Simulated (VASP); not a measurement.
# BiN (Fm-3m) in VASP: single point with PBEsol

Aim: the single point of BiN with PBEsol.

Program: VASP 6.6.1. These are calculated values, not measurements. Logs are shortened: lines on timing, memory, paths and dates and some standing lists are left out, and cuts for length are marked.

### Step 1. The crystal as given

Symmetry: Fm-3m, No. 225, cubic system. The conventional cell has a = 5.107 Å, b = 5.107 Å, c = 5.107 Å, α = 90.00°, β = 90.00°, γ = 90.00°. Around Bi (site symmetry m-3m) lie 6 N at 2.55 Å. Around N (site symmetry m-3m) lie 6 Bi at 2.55 Å.

The cell was built by a generator and needn't be a form met in nature.

### Step 2. Single point, PBEsol

Contents of INCAR:

```
SYSTEM = BiN
PREC = Accurate
ENCUT = 520
EDIFF = 1E-6
ISMEAR = 0
SIGMA = 0.01
LREAL = .False.
LASPH = .True.
NELM = 100
ALGO = Normal
ISIF = 2
LWAVE = .False.
LCHARG = .False.
GGA = PS
NBANDS = 17
```

Contents of KPOINTS:

```
regular mesh
0
Gamma
  12 12 12
  0 0 0
```

Contents of POSCAR:

```
BiN
1.0
    1.8056021740      1.0424663339      2.9485404707
   -1.8056021740      1.0424663339      2.9485404707
    0.0000000000     -2.0849283698      2.9485419903
Bi N
1 1
Direct
    0.5000000000      0.5000000000      0.5000000000
    0.0000000000      0.0000000000      0.0000000000
```

Potentials or basis: VASP PAW PBE potentials, release 64 (Bi_d, N).

Command:

```
$ cat potpaw_PBE.64/Bi_d/POTCAR potpaw_PBE.64/N/POTCAR > POTCAR
$ mpirun -np 1 vasp_std > vasp.out
```

OUTCAR:

```text
SYSTEM = BiN
   PREC = Accurate
   ENCUT = 520
   EDIFF = 1E-6
   ISMEAR = 0
   LREAL = .False.
   LASPH = .True.
   NELM = 100
   ISIF = 2
   GGA = PS

 ion  position               nearest neighbor table
   1  0.500  0.500  0.500-   2 2.55   2 2.55   2 2.55   2 2.55   2 2.55   2 2.55
   2  0.000  0.000  0.000-   1 2.55   1 2.55   1 2.55   1 2.55   1 2.55   1 2.55

  LATTYP: Found a face centered cubic cell.
 ALAT       =     5.1070199090

  Lattice vectors:

 A1 = (   1.8056021740,   1.0424663339,   2.9485404707)
 A2 = (  -1.8056021740,   1.0424663339,   2.9485404707)
 A3 = (   0.0000000000,  -2.0849283698,   2.9485419903)

Analysis of symmetry for initial positions (statically):
=====================================================================
 Subroutine PRICEL returns:
 Original cell was already a primitive cell.

 Routine SETGRP: Setting up the symmetry group for a
 face centered cubic supercell.

 Subroutine GETGRP returns: Found 48 space group operations
 (whereof 48 operations were pure point group operations)
 out of a pool of 48 trial point group operations.

The static configuration has the point symmetry O_h .

Analysis of symmetry for dynamics (positions and initial velocities):
=====================================================================
 Subroutine PRICEL returns:
 Original cell was already a primitive cell.

 Routine SETGRP: Setting up the symmetry group for a
 face centered cubic supercell.

 Subroutine GETGRP returns: Found 48 space group operations
 (whereof 48 operations were pure point group operations)
 out of a pool of 48 trial point group operations.

The dynamic configuration has the point symmetry O_h .

 Subroutine INISYM returns: Found 48 space group operations
 (whereof 48 operations are pure point group operations),
 and found     1 'primitive' translations

----------------------------------------------------------------------------------------

                                     Primitive cell

  volume of cell :      33.2998

  direct lattice vectors                    reciprocal lattice vectors
     1.805602174  1.042466334  2.948540471     0.276915927  0.159877540  0.113050185
    -1.805602174  1.042466334  2.948540471    -0.276915927  0.159877540  0.113050185
     0.000000000 -2.084928370  2.948541990     0.000000000 -0.319754915  0.113050418

  length of vectors
     3.611208409  3.611208409  3.611208409     0.339151298  0.339151298  0.339151298

  position of ions in fractional coordinates (direct lattice)
[... 73 lines left out ...]
   ISPIN  =      1    spin polarized calculation?
   LNONCOLLINEAR =      F non collinear calculations
   LSORBIT =      F    spin-orbit coupling
   LASPH  =      T    aspherical Exc in radial PAW
   ENCUT  =  520.0 eV  38.22 Ry    6.18 a.u.   6.71  6.71  6.71*2*pi/ulx,y,z
   NELM   =    100;   NELMIN=  2; NELMDL= -5     # of ELM steps
   EDIFF  = 0.1E-05   stopping-criterion for ELM
   LREAL  =      F    real-space projection
   EDIFFG = 0.1E-04   stopping-criterion for IOM
   NSW    =      0    number of steps for IOM
   IBRION =     -1    ionic relax: 0-MD 1-quasi-New 2-CG
   NFREE  =      0    steps in history (QN), initial steepest desc. (CG)
   ISIF   =      2    stress and relaxation
   ISYM   =      2    0-nonsym 1-usesym 2-fastsym
   POTIM  = 0.5000    time-step for ionic-motion
   TEBEG  =    0.0;   TEEND  =   0.0 temperature during run
   PSTRESS=    0.0 pullay stress
   NELECT =      20.0000    total number of electrons
   NUPDOWN=      -1.0000    fix difference up-down
   EMIN   =  10.00;   EMAX   =-10.00  energy-range for DOS
   EFERMI =   0.00;   METHOD = LEGACY
   ISMEAR =     0;   SIGMA  =   0.01  broadening in eV -4-tet -1-fermi 0-gaus
   EFERMI_NEDOS =   21; number of points for ismear=-14 and -15
   IALGO  =     38    algorithm
   IMIX   =      4    mixing-type and parameters
     AMIX     =   0.40;   BMIX     =  1.00
     AMIX_MAG =   1.60;   BMIX_MAG =  1.00
  volume/ion in A,a.u.               =      16.65       112.36
  Fermi-wavevector in a.u.,A,eV,Ry     =   1.381245  2.610175 25.957725  1.907839
  Thomas-Fermi vector in A             =   2.506048
   LORBIT       =      0    0 simple, 1 ext, 2 COOP (PROOUT), +10 PAW based schemes
   GGA     = PS    functional components
   LHFCALC =     F    Hartree Fock is set to
   AEXX    =    0.0000 exact exchange contribution
   IVDW    =     0    specifies the selected vdW correction
   LEPSILON=     F    determine dielectric tensor
   LRPA    =     F    only Hartree local field effects (RPA)
 non-spin polarized calculation
 Gauss-broadening in eV      SIGMA  =   0.01
  energy-cutoff  :      520.00
  volume of cell :       33.30
 maximum number of plane-waves:       934
   NGX = 13   NGY = 13   NGZ = 13

 number of electron      19.9999994 magnetization

 Free energy of the ion-electron system (eV)
  ---------------------------------------------------
  ext. energy  EPLUGINS =         0.00000000
  ---------------------------------------------------
  free energy    TOTEN  =       -11.59084388 eV

  energy without entropy =      -11.59084388  energy(sigma->0) =      -11.59084388

 E-fermi :   8.9147     XC(G=0): -11.5384

 val. band max:        8.8437571159   @ k =  -0.2500   0.1667  -0.0000
 cond. band min:       9.0216683209   @ k =  -0.4167   0.0833   0.0000
 fundamental gap:      0.1779112050
 Fermi energy:         8.9146987687

 k-point     1 :       0.0000    0.0000    0.0000
  band No.  band energies     occupation
      1     -14.1269      2.00000
      2     -14.1269      2.00000
      3     -14.1269      2.00000
      4     -14.0404      2.00000
      5     -14.0404      2.00000
      6      -7.6532      2.00000
[... 457 lines left out ...]
      4     -14.0265      2.00000
      5     -14.0070      2.00000
      6      -4.7828      2.00000
[... 9 lines left out ...]
     16      21.7918      0.00000
     17      23.6805      0.00000

 [... further k-points ...]
[... 5 lines left out ...]
  --------------------------------------------------------------------------------------
  -------------------------------------------------------------------------------------
  Total       -0.4021424     -0.4021424     -0.4021437      0.0000000      0.0000000     -0.0000000
  in kB      -19.3485520    -19.3485520    -19.3486172      0.0000000      0.0000000     -0.0000000
  external PRESSURE =     -19.3485737 kB  Pullay stress =       0.0000000 kB

 VOLUME and BASIS-vectors are now :
 -----------------------------------------------------------------------------
  energy-cutoff  :      520.00
  volume of cell :       33.30
      direct lattice vectors                 reciprocal lattice vectors
     1.805602174  1.042466334  2.948540471     0.276915927  0.159877540  0.113050185
    -1.805602174  1.042466334  2.948540471    -0.276915927  0.159877540  0.113050185
     0.000000000 -2.084928370  2.948541990     0.000000000 -0.319754915  0.113050418

 POSITION                                       TOTAL-FORCE (eV/Angst)
 -----------------------------------------------------------------------------------
      0.00000      0.00000      4.42281         0.000000     -0.000000      0.000000
      0.00000      0.00000      0.00000         0.000000      0.000000     -0.000000
 -----------------------------------------------------------------------------------
    total drift:                               -0.000000     -0.000000      0.000000

  FREE ENERGIE OF THE ION-ELECTRON SYSTEM (eV)
  ---------------------------------------------------
  free  energy   TOTEN  =       -11.5908438765 eV

  energy  without entropy=      -11.5908438765  energy(sigma->0) =      -11.59084388
```

Wall time 16 s (1 thread of Intel Xeon 6975P-C (Granite Rapids), shared host); peak memory 0.18 GiB.

What came out:

```yaml
Free_energy: -11.5908 eV
Pressure: -1.9 GPa
Band_gap_on_the_k_mesh: 0.18 eV, indirect (least direct gap 0.35 eV)
```

Caveat: the PAW data sets were made with another functional, which shifts forces and pressure a little; spin-orbit coupling is left out, which as a rule narrows the gap of such compounds by several tenths of an eV. A k mesh can miss the band edges.
